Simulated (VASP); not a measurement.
Li₃N (alpha): the bulk modulus from VASP (plane waves, PAW) at several levels of theory. Static lattice, third-order Birch-Murnaghan fit over five volumes. The SCAN and r2SCAN energies scatter about their fits by 0.08 to 0.09 meV/atom, the others by less than 0.01, so these two bulk moduli are rough and can't be ranked against each other or against LDA.

```
level   bulk modulus (GPa)
------  ------------------
LDA                   61.0
PBE                   53.8
PBEsol                55.0
SCAN                  61.4
r2SCAN                58.9
```

The cell of the LDA run:

```cif
data_Li3N
_chemical_formula_sum 'Li3 N1'
_space_group_name_H-M_alt 'P 1'
_space_group_IT_number 1
_cell_length_a 3.54786
_cell_length_b 3.54786
_cell_length_c 3.78933
_cell_angle_alpha 90.000
_cell_angle_beta 90.000
_cell_angle_gamma 120.000
loop_
_space_group_symop_operation_xyz
  'x, y, z'
loop_
_atom_site_label
_atom_site_type_symbol
_atom_site_fract_x
_atom_site_fract_y
_atom_site_fract_z
_atom_site_occupancy
Li1 Li 0.33333 0.66667 0.00000 1
Li2 Li 0.66667 0.33333 0.00000 1
Li3 Li 0.00000 0.00000 0.50000 1
N1 N 0.00000 0.00000 0.00000 1
```

Only levels that ran to the end are used. Left out are those held back, those with too coarse a band path, GW runs whose mesh misses a band edge, hybrids' fits of cells that aren't cubic and levels without matching references; a question may draw on a part of the rest.

The compound is Li3N in the alpha structure.
